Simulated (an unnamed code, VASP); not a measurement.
## Ga2Te2WS3 (2H-WTe2 under alpha-Ga2S3 ferroelectric layer, AB) in two plane-wave programs

Aim: how closely do two programs agree when they are given the same cell, functional and k mesh? Of the first pair: The structure shown is the start of the unnamed-code relaxation below; VASP solves that cell, so the two are compared at the walk's first step.

Calculated with the unnamed code; plane waves, with VASP 6.6.1 beside it; PBE with D3(BJ).

## Step 1: The starting structure

The cell holds 8 atoms: 2 Te, 1 W, 3 S and 2 Ga. Its edges and angles: a = 3.600 Å, b = 3.600 Å, c = 57.638 Å, α = 90.0°, β = 90.0°, γ = 120.0°. Vacuum lies along c.

## Step 2: unnamed code: relaxation, PBE with D3(BJ)

The unnamed code runs on its default PAW (the set named soft_2) files.

The two programs are compared at the cell with which this relaxation starts, whose forces are those of its first step.

input.yaml reads:

```yaml
crystal:
  lattice:
    - [3.6, 0.0, 0.0]
    - [-1.8, 3.1176914536, 0.0]
    - [0.0, 0.0, 57.63791733]
  atoms:
    - { symbol: Te, position: [0.3333333333, 0.6666666667, 0.3842956343] }
    - { symbol: W, position: [0.0, 0.0, 0.4188530232] }
    - { symbol: Te, position: [0.3333333333, 0.6666666667, 0.453410412] }
    - { symbol: S, position: [0.3333333333, 0.6666666667, 0.5080619356] }
    - { symbol: Ga, position: [0.6666666667, 0.3333333333, 0.5276237913] }
    - { symbol: S, position: [0.6666666667, 0.3333333333, 0.5670075877] }
    - { symbol: Ga, position: [0.0, 0.0, 0.5940172532] }
    - { symbol: S, position: [0.3333333333, 0.6666666667, 0.6157043657] }
  periodic: [true, true, false]
kpoints:
  mp_grid: { grid: [12, 12, 1] }
hamiltonian:
  xc: pbe
  dispersion: d3bj
scf:
  occupations: { method: fermi_dirac, width: 0.05 }
  convergence: { dr2_threshold: 1.0e-09 }
relax:
  f_tol: 0.004
  max_steps: 90
  cell: {}
output:
  write_potential: true
  write_density: true
  volumetric_format: npy
```

Command:

```bash
$ dft run input.yaml --threads 4 --pin off --max-ram 8192MiB --backend cpu --events-out ev --progress --plain --runs-dir out
```

Numbers of over 12 decimals in the logs are rounded to 6 here.

Output:

```text
Warning: relax.cell: scf.convergence.dr2_threshold = 1e-9 eV is looser than the 1.46881058219e-10 eV advised for a relaxation that steers and ends on the stress (1e-10 eV for each atom of the cell: 8, times the square of relax.cell.stress_2d_tol = 0.05 N/m over 23.3 Å (the atoms' height at the walk's start and 5 Å past either face), 2.142e-2 GPa, over a crystal's default 0.05). What an SCF threshold leaves in a stress goes as its square root, and in the free energy as the threshold itself, and one threshold admits the most on a small cell: [figures from the program's tests cut] Set scf.convergence.dr2_threshold to 1.46881058219e-10 eV or tighter. [rest of the remark cut]
Engine: dft, x86_64-unknown-linux-gnu
Pseudopotentials: kind: paw
Pseudopotential: Te, paw, valence charge 16, recommended cutoff 420 eV (normal), Te.paw
Pseudopotential: W, paw, valence charge 14, recommended cutoff 420 eV (normal), W.paw
Pseudopotential: S, paw, valence charge 6, recommended cutoff 420 eV (normal), S.paw
Pseudopotential: Ga, paw, valence charge 13, recommended cutoff 420 eV (normal), Ga.paw
Functional definition: PBE
  parameter kappa = 0.804
  parameter beta = 0.066725
  exchange = pbe_x(kappa = kappa, mu = beta*pi^2/3)
  correlation = pbe_c(beta = beta)
Crystal: 8 atoms, lattice volume = 646.910 Å³
Basis set: ecut = 420 eV, 12421 PW (Γ), exchange–correlation on 50×50×800 points (8 copies of the dense FFT grid, shifted against one another)
Bands: 54, of which v1, the nominal top of the filled ones, is band 45 counted from 1 (44 counted from 0)
Symmetry: 6 space group operations
Space group: P3m1 (ITA 156), of the structure as read, at distance tolerance 8.6e-5 Å
k-points: 19 of 144 (time reversal used)
Non-local potential: Te, projectors of the file, l = 0: 2, l = 1: 2, l = 2: 2, l = 3: 2
Non-local potential: W, projectors of the file, l = 0: 3, l = 1: 2, l = 2: 2, l = 3: 1
Non-local potential: S, projectors of the file, l = 0: 2, l = 1: 2, l = 2: 2
Non-local potential: Ga, projectors of the file, l = 0: 2, l = 1: 2, l = 2: 3, l = 3: 1
PAW form: soft (Blöchl's): semilocal exchange-correlation on the pseudo side does not see the compensation charge
PAW one-centre angular grid: Te, 590 points (default); XC on 64 Gauss nodes
PAW one-centre angular grid: W, 590 points (default); XC on 64 Gauss nodes
PAW one-centre angular grid: S, 110 points (default); XC on 64 Gauss nodes
PAW one-centre angular grid: Ga, 590 points (default); XC on 64 Gauss nodes
Initial density: superposition of atomic densities (neutral atoms: chi_scale 0, normalization atom), corrected by the library's trained network
Initial wavefunctions: pseudopotential atomic-orbital guess
Functional: x = pbe(κ = 0.804, μ = 0.219515), c = pbe(β = 0.066725)
SCF iter   1: F=—  HF=-34621.903013 eV  |F-HF|=—  |Δ(HF+E_count)|=         —  Δρ=1.78e-3  dr2=1.17e-1  ethr=1.77e-3  ⟨swp⟩=16.6  Hψ=6853  notcnv=0  defer=1
preconditioner: auto → Resta (q_TF=auto, 1.964 Å⁻¹)  ε∞=2.1  [insulator: Δε(μ)=0.964 eV  Ē_g=11.090 eV  σ=0.050 eV  W_gap=1.00  n_scr=36 (ndim 8)  ℏωp=11.5 eV  f_vac=0.703  D(μ)=0.00/eV (n_scr^D=0)  ε∞_Penn≈2.1  vacuum switching on, ρ_ref=8.9e-3 e/Å³]
SCF iter   2: F=—  HF=-34621.933798 eV  |F-HF|=—  |Δ(HF+E_count)|=   3.08e-2  Δρ=2.21e-3  dr2=5.30e-1  ethr=1.30e-4  ⟨swp⟩=4.1  Hψ=2264  notcnv=0  defer=32
SCF iter   3: F=—  HF=-34621.900516 eV  |F-HF|=—  |Δ(HF+E_count)|=   3.33e-2  Δρ=8.66e-4  dr2=4.79e-2  ethr=1.30e-4  ⟨swp⟩=4.1  Hψ=1596  notcnv=0  defer=32
SCF iter   4: F=—  HF=-34621.900692 eV  |F-HF|=—  |Δ(HF+E_count)|=   1.76e-4  Δρ=6.09e-4  dr2=2.43e-2  ethr=5.33e-5  ⟨swp⟩=2.4  Hψ=1514  notcnv=0  defer=32
SCF iter   5: F=—  HF=-34621.899143 eV  |F-HF|=—  |Δ(HF+E_count)|=   1.55e-3  Δρ=2.71e-4  dr2=6.60e-4  ethr=2.70e-5  ⟨swp⟩=2.2  Hψ=1253  notcnv=0  defer=32
SCF iter   6: F=—  HF=-34621.899463 eV  |F-HF|=—  |Δ(HF+E_count)|=   3.20e-4  Δρ=1.46e-4  dr2=6.52e-4  ethr=7.33e-7  ⟨swp⟩=3.3  Hψ=2022  notcnv=0  defer=32
SCF iter   7: F=—  HF=-34621.899426 eV  |F-HF|=—  |Δ(HF+E_count)|=   3.67e-5  Δρ=5.32e-5  dr2=4.11e-5  ethr=7.24e-7  ⟨swp⟩=2.5  Hψ=1234  notcnv=0  defer=32
SCF iter   8: F=—  HF=-34621.899484 eV  |F-HF|=—  |Δ(HF+E_count)|=   5.80e-5  Δρ=2.58e-5  dr2=4.22e-6  ethr=4.57e-8  ⟨swp⟩=3.2  Hψ=1845  notcnv=0  defer=32
[...]
SCF iter   2: F=—  HF=-34622.672332 eV  |F-HF|=—  |Δ(HF+E_count)|=   5.31e-5  Δρ=9.37e-6  dr2=1.82e-7  ethr=3.32e-10  ⟨swp⟩=4.8  Hψ=3315  notcnv=0
SCF iter   3: F=—  HF=-34622.672333 eV  |F-HF|=—  |Δ(HF+E_count)|=   9.15e-8  Δρ=1.92e-6  dr2=7.27e-8  ethr=2.02e-10  ⟨swp⟩=2.3  Hψ=1636  notcnv=0
SCF iter   4: F=—  HF=-34622.672333 eV  |F-HF|=—  |Δ(HF+E_count)|=   4.31e-9  Δρ=1.63e-6  dr2=1.25e-7  ethr=8.08e-11  ⟨swp⟩=3.2  Hψ=2186  notcnv=0
SCF iter   5: F=—  HF=-34622.672333 eV  |F-HF|=—  |Δ(HF+E_count)|=   1.17e-8  Δρ=5.88e-7  dr2=6.49e-9  ethr=8.08e-11  ⟨swp⟩=2.8  Hψ=1208  notcnv=0
SCF iter   6: F=-34622.672333 eV  HF=-34622.672333 eV  |F-HF|=3.93e-10  |Δ(HF+E_count)|=  8.73e-11  Δρ=2.59e-7  dr2=5.83e-10  ethr=1.11e-12  ⟨swp⟩=15.4  Hψ=9473  notcnv=0
SCF 9 converged in 6 iterations: F = -34622.672333 eV  dr2 = 5.83e-10
relax step   9: F+E_penalty+E_count = -34622.67233257 eV  Δ(F+E_penalty+E_count) = +7.764e-4 eV  max|allowed force component| = 2.910e-3 eV/Å  Δτ_max = 0.0000 Å  P = +0.001 N/m  Ω = 633.423 Å³  fix = [c, alpha, beta]  reactions: c +0.000 N/m  stress off target by 9.55e-4 N/m on what of the cell is left free  SCF on the basis re-selected at this cell (its energy is not comparable with the rows above)  (6 SCF iters)
basis re-selected at this cell: Δ(F+E_penalty+E_count) = +7.764e-4 eV, ΔP = +0.003 N/m vs the last step (what re-selecting the basis moved, of the pressure what is left beyond the Pulay correction that the steps carried, after the strain that the cell walked since its last selection, with what the two solves' SCF thresholds leave and, on support functions, any second-order correction that the steps lacked; it is no measure of the basis error at this ecutwfc). The dense FFT grid was sized anew with the basis: this SCF ran on 24×24×400 points, the steps before it on 25×25×400, so part of this shift can come from that change (see relax.cell in the input reference). [rest of the remark cut]
WARN: The output density's exchange-correlation potential varies sharply where the density is thin. Do not read a vacuum level from v_tot or v_xc, or from such a field of the output density. On a cell that repeats whose density bears no net charge and no dipole along the vacuum's axis use v_es (v_loc + v_h of the components); under efield.dipole_correction with no amplitude use v_es + v_field, which holds any externa [...]
SCF converged after 6 iterations
Free energy (F): -34622.672333 eV
Harris-Foulkes:  -34622.672333 eV  (|F-HF|=3.93e-10)
Internal energy: -34622.672331 eV  (E = F + TS)
E sigma→0 (E₀):  -34622.672332 eV
Entropy (-TS):   -0.000001 eV (-0.000 meV/atom)
Fermi energy:    -4.916029 eV
--- Per-component energies (eV) ---
  E_band       = -2126.254168
  E_kinetic    = 1364.744113
  E_local      = -608930.636641  (includes V_loc(G=0)·N_el)
  E_nonlocal   = 322.892227
  E_hartree    = 303838.349018
  E_xc         = -943.655286
  E_vxc        = -823.939877  (∫ρ·V_xc dr)
  E_paw        = -23674.033175  (= ΣΔE_a)
  E_vpaw       = -1736.020041  (= ΣTr[D̂ρ^β])
  E_aug_tail   = -0.000657  (compensation charges beyond the density's cutoff)
  E_ewald      = 293402.263165
  E_disp       = -2.595095  (pairwise vdW)
  E_smearing   = -0.000001  (= −TS)
  E_closure    = 0.000000  (closes the sum)
  Σ components = -34622.672333   (vs F -34622.672333, Δ=0.00e0)
--- Forces (eV/Å), atoms counted from 1 ---
  atom   1  Te    -0.00000000     0.00000000    -0.00006193
  atom   2  W      0.00000000    -0.00000000    -0.00079222
  atom   3  Te     0.00000000     0.00000000     0.00048379
  atom   4  S      0.00000000     0.00000000     0.00021366
  atom   5  Ga     0.00000000    -0.00000000    -0.00151142
  atom   6  S     -0.00000000     0.00000000     0.00290990
  atom   7  Ga     0.00000000    -0.00000000    -0.00036147
  atom   8  S      0.00000000    -0.00000000    -0.00088322
  max |Σ_I F_I| component: 2.91e-6 eV/Å
--- 2D stress c σ (N/m, compression-positive) ---
        0.000955      -0.000000       0.000000
       -0.000000       0.000955       0.000000
        0.000000       0.000000       0.000000
  P = ½ c Tr σ = 0.0010 N/m
--- Band table (eV; the first three rows and the last of 19) ---
  k-point 0: bands = [... 41 lower, -6.2955, -6.1653, -6.1653, -5.8718, -4.0787, -2.7402, -2.4018, -2.4018, ... 5 higher]
  k-point 1: bands = [... 41 lower, -6.3758, -6.3219, -6.0265, -5.8846, -3.7162, -2.7397, -2.6570, -2.4301, ... 5 higher]
  k-point 2: bands = [... 41 lower, -6.8630, -6.4271, -6.0021, -5.9984, -3.4651, -3.2595, -3.0930, -2.7662, ... 5 higher]
  k-point 18: bands = [... 41 lower, -8.0340, -7.2603, -6.5193, -5.4356, -4.3986, -3.6161, -3.3687, -2.7889, ... 5 higher]
  the weakly bound empty levels are not read free of the cell's end (no_gap_told)
--- Relaxed structure (8 steps of the walk, 7 accepted, 1 SCFs on fresh bases) ---
  F+E_penalty+E_count = -34622.67233257 eV   max|allowed force component| = 2.910e-3 eV/Å   (the final SCF, on the basis selected at the relaxed cell)
  cell:  # Å, volume = 633.4230 Å³
    - [3.562275, 0.0, 0]
    - [-1.781138, 3.085021, 0]
    - [0, 0, 57.63791733]
  atoms:
    - { symbol: Te, position: [0.333333, 0.666667, 0.383468] }
    - { symbol: W, position: [-2.093663629771083e-17, -2.3129646347434514e-17, 0.414747] }
    - { symbol: Te, position: [0.333333, 0.666667, 0.446016] }
    - { symbol: S, position: [0.333333, 0.666667, 0.512316] }
    - { symbol: Ga, position: [0.666667, 0.333333, 0.531061] }
    - { symbol: S, position: [0.666667, 0.333333, 0.569229] }
    - { symbol: Ga, position: [-1.7337609375662755e-17, -2.3129646347434455e-17, 0.595985] }
    - { symbol: S, position: [0.333333, 0.666667, 0.616151] }
```

Elapsed: 7 min, on 4 threads of Intel Xeon at 2.50GHz (Skylake/Cascade Lake), shared host; peak memory 1.4 GiB.

[end of part 1 of 2]

[Lines on the potential files, build, host, timing and source positions are cut from VASP's logs without a mark.]

[Logs are printed without paths, hosts, clocks, repeated set-up lines and the standing remarks that a program may print on its own settings, such as how far it seeks lower states.]

[Hosts, paths, dates, database ids (printed as entryN), source tags and the programs' standing remarks are cut or masked in the printed files.]

[VASP runs that did not converge can be left out without a line of their own.]
